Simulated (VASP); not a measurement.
A convergence study with VASP on I (space group Cmce): one setting is varied, all else stays as given below, so the limit is that of these other settings.

```xyz
4
Lattice="2.3950 -3.6350 0.0000 2.3950 3.6350 0.0000 0.0000 0.0000 9.7900" Properties=species:S:1:pos:R:3 pbc="T T T"
I      4.0523     0.0000     8.6446
I      3.1327     0.0000     3.7496
I      1.6573     0.0000     6.0404
I      0.7377     0.0000     1.1454
```

These are PBE GGA, VASP's PBE PAW potentials (set 64) (plane waves; VASP) values and carry that method's errors. The tightest run used: 550 eV cut-off, 10×10×5 Monkhorst-Pack mesh, Gaussian smearing of 0.050 eV, potentials I.

The settings run are 1×1×1 mesh; 2×2×1 mesh; 3×3×2 mesh; 4×4×2 mesh; 5×5×2 mesh; 6×6×3 mesh; 7×7×4 mesh; 8×8×4 mesh; 9×9×4 mesh; 10×10×5 mesh. From which on does the stress (every component) stay within 0.2 GPa of the tightest run?

From 4×4×2 mesh on: it is off by 0.05 there and by no more than 0.2 in any finer run, while 3×3×2 mesh is off by 0.22.
```
setting       E (eV/atom)  pressure (GPa)  largest force (eV/Å)  irreducible k-points  difference judged (GPa)
------------  -----------  --------------  --------------------  --------------------  -----------------------
1×1×1 mesh         0.5304           15.39                 1.131                     1                    25.73
2×2×1 mesh        -1.6750           -0.77                 0.811                     2                     2.29
3×3×2 mesh        -1.4779            1.11                 0.394                     4                     0.22
4×4×2 mesh        -1.4884            0.99                 0.479                     6                     0.05
5×5×2 mesh        -1.4878            0.99                 0.471                     9                     0.05
6×6×3 mesh        -1.4862            1.02                 0.463                    24                     0.00
7×7×4 mesh        -1.4863            1.02                 0.463                    32                     0.00
8×8×4 mesh        -1.4863            1.01                 0.463                    40                     0.00
9×9×4 mesh        -1.4863            1.01                 0.463                    50                     0.00
10×10×5 mesh      -1.4863            1.01                 0.463                    90                     0.00
```

The structure is that of solid iodine at ambient pressure, a molecular crystal of I₂ (Cmce). The cell was not relaxed at this level.
